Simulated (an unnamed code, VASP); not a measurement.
# CeO2 in two plane-wave programs, part 3 of 3

Wanted: the spread between two codes on one cell, functional and k mesh. The start cell is built, not measured: As first built, before any earlier steps moved the atoms: it takes the HfO2 structure with some of its atoms replaced by other elements, volume scaled by an estimate. The cell comes out of the VASP series on this material, whose earlier steps may have relaxed, scaled or displaced it; both programs get it as it stands.

VASP 6.6.1 and the unnamed code.

So far. Step 6 (VASP: band structure, LDA): The PAW data sets were made with PBE, a small mismatch for LDA. At this level the cell is under a tension of 10.4 GPa, so at these settings it is away from equilibrium. Step 7 (Comparison): the unnamed code's pressure holds a Pulay correction of 0.79 GPa; VASP's holds none.

In doubt: the elements are of a kind flagged for part-filled d or f shells, though by formal charges that shell is empty here, so the flag may not apply; the elements are of a kind flagged for part-filled d or f shells, though by formal charges that shell is empty here, so the flag may not apply.

### Step 8. VASP: band structure, r2SCAN

Level of this step: r2SCAN, spin-polarised from a ferromagnetic start (one magnetic atom a cell); plane waves and PAW (Ce, O) (VASP).

Levels along a path test the potential and the projectors away from the mesh points.

INCAR reads:

```
SYSTEM = CeO2
PREC = Accurate
ENCUT = 520
EDIFF = 1E-06
NELM = 100
ISMEAR = 0
SIGMA = 0.02
LREAL = .FALSE.
ALGO = Normal
METAGGA = R2SCAN
LASPH = .TRUE.
NBANDS = 26
ISPIN = 2
MAGMOM = 1 0 0
LMAXMIX = 6
LORBIT = 11
LWAVE = .FALSE.
LCHARG = .FALSE.
KPAR = 4
```

POSCAR reads:

```
CeO2
1.0
    0.0000000000      2.7339160838      2.7339160838
    2.7339160838      0.0000000000      2.7339160838
    2.7339160838      2.7339160838      0.0000000000
Ce O
1 2
Direct
    0.0000000000      0.0000000000      0.0000000000
    0.2500000000      0.2500000000      0.2500000000
    0.7500000000      0.7500000000      0.7500000000
```

KPOINTS reads:

```
Automatic mesh
0
Gamma
4 4 4
0 0 0
```

KPOINTS_OPT reads:

```
Line mode
16
Line-mode
Reciprocal
  0.00000000   0.00000000   0.00000000 GAMMA
  0.50000000   0.00000000   0.50000000 X

  0.50000000   0.00000000   0.50000000 X
  0.50000000   0.25000000   0.75000000 W

  0.50000000   0.25000000   0.75000000 W
  0.37500000   0.37500000   0.75000000 K

  0.37500000   0.37500000   0.75000000 K
  0.00000000   0.00000000   0.00000000 GAMMA

  0.00000000   0.00000000   0.00000000 GAMMA
  0.50000000   0.50000000   0.50000000 L

  0.50000000   0.50000000   0.50000000 L
  0.62500000   0.25000000   0.62500000 U

  0.62500000   0.25000000   0.62500000 U
  0.50000000   0.25000000   0.75000000 W

  0.50000000   0.25000000   0.75000000 W
  0.50000000   0.50000000   0.50000000 L

  0.50000000   0.50000000   0.50000000 L
  0.37500000   0.37500000   0.75000000 K

  0.62500000   0.25000000   0.62500000 U
  0.50000000   0.00000000   0.50000000 X
```

The projector-augmented-wave data sets are Ce and O (PBE family, release 64).

Launch:

```bash
mpirun -np 4 vasp_std
```

Numbers of over 12 decimals in the logs are rounded to 6 here.

The log of the run:

```text
[banner, memory and clock lines left out]
running    4 mpi-ranks, on    1 nodes
[...]
[... a notice as in an earlier step ...]

 LDA part: xc-table for (None), standard interpolation
 POSCAR, INCAR and KPOINTS ok, starting setup
[...]
entering main loop
       N       E                     dE             d eps       ncg     rms          rms(c)
DAV:   1     0.170556206197E+03    0.17056E+03   -0.11209E+04   928   0.119E+03
DAV:   2    -0.423879593742E+02   -0.21294E+03   -0.16591E+03   898   0.242E+02
DAV:   3    -0.672107092156E+02   -0.24823E+02   -0.23995E+02   976   0.976E+01
DAV:   4    -0.679332871477E+02   -0.72258E+00   -0.72021E+00  1356   0.144E+01
[...]
DAV:  17    -0.540264155741E+02    0.16627E-04   -0.73421E-05  1040   0.913E-02    0.164E-02
DAV:  18    -0.540264141648E+02    0.14093E-05   -0.72689E-06  1076   0.229E-02    0.907E-03
DAV:  19    -0.540264136651E+02    0.49978E-06   -0.90750E-07   452   0.947E-03
   1 F= -.54026414E+02 E0= -.54026414E+02  d E =-.421925E-53  mag=    -0.0000
 Start KPOINTS_OPT (optional k-point list driver)
k-point batch [1-8\160]
       N       E                     dE             ncg
DAV:   1     0.705011285172E+03   -0.42606E+03      912
DAV:   2    -0.896948883769E+03   -0.16020E+04      904
DAV:   3    -0.109033345907E+04   -0.19338E+03     1002
DAV:   4    -0.109532818343E+04   -0.49947E+01     1324
DAV:   5    -0.109545163307E+04   -0.12345E+00     1142
DAV:   6    -0.109545222609E+04   -0.59302E-03     1210
DAV:   7    -0.109545223145E+04   -0.53656E-05     1100
DAV:   8    -0.109545223178E+04   -0.32233E-06      812
[...]
k-point batch [153-160\160]
       N       E                     dE             ncg
DAV:   1     0.593929009301E+03   -0.68847E+04      906
DAV:   2    -0.831699496693E+03   -0.14256E+04      864
DAV:   3    -0.103717335007E+04   -0.20547E+03     1064
DAV:   4    -0.104296970689E+04   -0.57964E+01     1168
DAV:   5    -0.104320131197E+04   -0.23161E+00     1364
DAV:   6    -0.104320392997E+04   -0.26180E-02     1110
DAV:   7    -0.104320395504E+04   -0.25067E-04     1292
DAV:   8    -0.104320395530E+04   -0.25751E-06      698
```

OUTCAR, selected parts (step 8):

```text
  Total       -0.8473471     -0.8473471     -0.8473471     -0.0000000     -0.0000000      0.0000000
  in kB      -33.2189859    -33.2189859    -33.2189859     -0.0000000     -0.0000000      0.0000000
  external PRESSURE =     -33.2189859 kB  Pullay stress =       0.0000000 kB

 POSITION                                       TOTAL-FORCE (eV/Angst)
 -----------------------------------------------------------------------------------
      0.00000      0.00000      0.00000        -0.000000     -0.000000      0.000000
      1.36696      1.36696      1.36696         0.000000      0.000000     -0.000000
      4.10087      4.10087      4.10087        -0.000000     -0.000000      0.000000
 -----------------------------------------------------------------------------------
    total drift:                                0.000000     -0.000000      0.000000

  FREE ENERGIE OF THE ION-ELECTRON SYSTEM (eV)
  ---------------------------------------------------
  free  energy   TOTEN  =       -54.0264136651 eV

  energy  without entropy=      -54.0264136651  energy(sigma->0) =      -54.02641367

 magnetization (x)
# of ion       s       p       d       f       tot
--------------------------------------------------
    1       -0.000  -0.000   0.000   0.000   0.000
    2       -0.000  -0.000   0.000   0.000  -0.000
    3       -0.000  -0.000   0.000   0.000  -0.000
--------------------------------------------------
tot         -0.000  -0.000   0.000   0.000  -0.000

[... 2 parts as in an earlier step ...]

[... 1 further part left out ...]
[key lines of the parts left out:]
E-fermi :   4.9707
```

At this level the cell is under a tension of 3.3 GPa, so at these settings it is away from equilibrium.

### Step 9. The unnamed code: band structure, r2SCAN

The same cell, functional, mesh and smearing now go to the unnamed code, which takes its cutoff from its data sets.

The cell comes out of the VASP series on this material, whose earlier steps may have relaxed, scaled or displaced it; both programs get it as it stands.

input.yaml reads:

```yaml
crystal:
  lattice:
    - [0.0, 2.7339160838, 2.7339160838]
    - [2.7339160838, 0.0, 2.7339160838]
    - [2.7339160838, 2.7339160838, 0.0]
  atoms:
    - { symbol: Ce, position: [0.0, 0.0, 0.0], spin: 1.0 }
    - { symbol: O, position: [0.25, 0.25, 0.25] }
    - { symbol: O, position: [0.75, 0.75, 0.75] }
hamiltonian:
  xc: r2scan
  pseudopotentials: { kind: paw }
magnetization:
  spin_polarized: true
kpoints:
  mp_grid: { grid: [4, 4, 4] }
  band_path:
    path:
      - [0.0, 0.0, 0.0]
      - [0.16667, 0.0, 0.16667]
      - [0.33333, 0.0, 0.33333]
      - [0.5, 0.0, 0.5]
      - [0.5, 0.08333, 0.58333]
      - [0.5, 0.18333, 0.68333]
      - [0.5, 0.25, 0.75]
      - [0.45, 0.3, 0.75]
      - [0.40833, 0.34167, 0.75]
      - [0.35, 0.35, 0.7]
      - [0.225, 0.225, 0.45]
      - [0.075, 0.075, 0.15]
      - [0.03333, 0.03333, 0.03333]
      - [0.23333, 0.23333, 0.23333]
      - [0.4, 0.4, 0.4]
      - [0.51667, 0.46667, 0.51667]
      - [0.55833, 0.38333, 0.55833]
      - [0.60833, 0.28333, 0.60833]
      - [0.60833, 0.25, 0.64167]
      - [0.55833, 0.25, 0.69167]
      - [0.51667, 0.25, 0.73333]
      - [0.5, 0.3, 0.7]
      - [0.5, 0.38333, 0.61667]
      - [0.5, 0.48333, 0.51667]
      - [0.475, 0.475, 0.55]
      - [0.425, 0.425, 0.65]
      - [0.38333, 0.38333, 0.73333]
      - [0.59167, 0.18333, 0.59167]
      - [0.55, 0.1, 0.55]
      - [0.5, 0.0, 0.5]
    npoints: 1
scf:
  occupations: { method: gaussian, width: 0.02 }
  n_extra_bands: 9
output:
  forces: true
  stress: true
  eigenvalues: true
```

Launch:

```bash
dft run input.yaml --threads 2 --pin off --max-ram 4608MiB --backend cpu --events-out ev --progress --plain --runs-dir out
```

The log of the run:

```text
[...]
Crystal: 3 atoms, lattice volume = 40.868 Å³
Basis set: ecut = 500 eV, 1037 PW (Γ), exchange–correlation on 120×120×120 points (64 copies of the dense FFT grid, shifted against one another)
Bands: 21, of which v1, the nominal top of the filled ones, is band 12 counted from 1 (11 counted from 0)
Symmetry: 48 space group operations
[...]
k-point 1 ↑: bands = [... 8 lower, 7.9054, 9.4710, 9.6978, 9.6978, 12.8946, 12.8946, 12.9732, 13.0508, ... 5 higher]
  k-point 2 ↑: bands = [... 8 lower, 9.1348, 9.2519, 9.6561, 9.6561, 12.5777, 12.7953, 12.7953, 12.9775, ... 5 higher]
  k-point 7 ↓: bands = [... 8 lower, 9.3706, 9.3706, 9.7437, 9.7839, 12.6454, 12.7782, 12.7782, 13.0453, ... 5 higher]
[key lines of the parts left out:]
SCF converged after 14 iterations
Magnetization: 0.0000 μB (12.0000 up, 12.0000 down)
Free energy (F): -7732.812226 eV
Fermi energy:    11.504035 eV
P = ⅓ Tr σ = -3.0925 GPa (-30.925 kbar)
```

Run time: 6.7 s. Hardware: 2 threads of Arm Neoverse V1, shared host; peak memory 0.43 GiB.

### Step 10. Differences

What differs besides the data sets and the points named for the pairs above, as far as they apply: VASP keeps PBE cores, the unnamed code makes them for the functional; the cutoff is 500 eV in the unnamed code and 520 eV in VASP. Total energies have different zeros and are not compared.

Both answers:

```
      quantity  unnamed  VASP  difference
pressure (GPa)   -3.09  -3.32       +0.23
```

The unnamed code's pressure holds a Pulay correction of 0.09 GPa; VASP's holds none.

### Step 11. Outcome

```json
{"difference in pressure (band structure, PBE)": "0.0054 GPa", "difference in pressure (band structure, LDA)": "-0.51 GPa", "difference in pressure (band structure, r2SCAN)": "0.23 GPa"}
```

In words: The difference in pressure is -0.51 GPa (band structure, LDA), within the 1 GPa picked in this series as the mark of a large difference. 1 further run on this material is not shown. How closely two codes agree says nothing of how well the functional describes the real material.

[Lines on the potential files, build, host, timing and source positions are cut from VASP's logs without a mark.]

[Logs are printed without paths, hosts, clocks, repeated set-up lines and the standing remarks that a program may print on its own settings, such as how far it seeks lower states.]

[Hosts, paths, dates, database ids (printed as entryN), source tags and the programs' standing remarks are cut or masked in the printed files.]
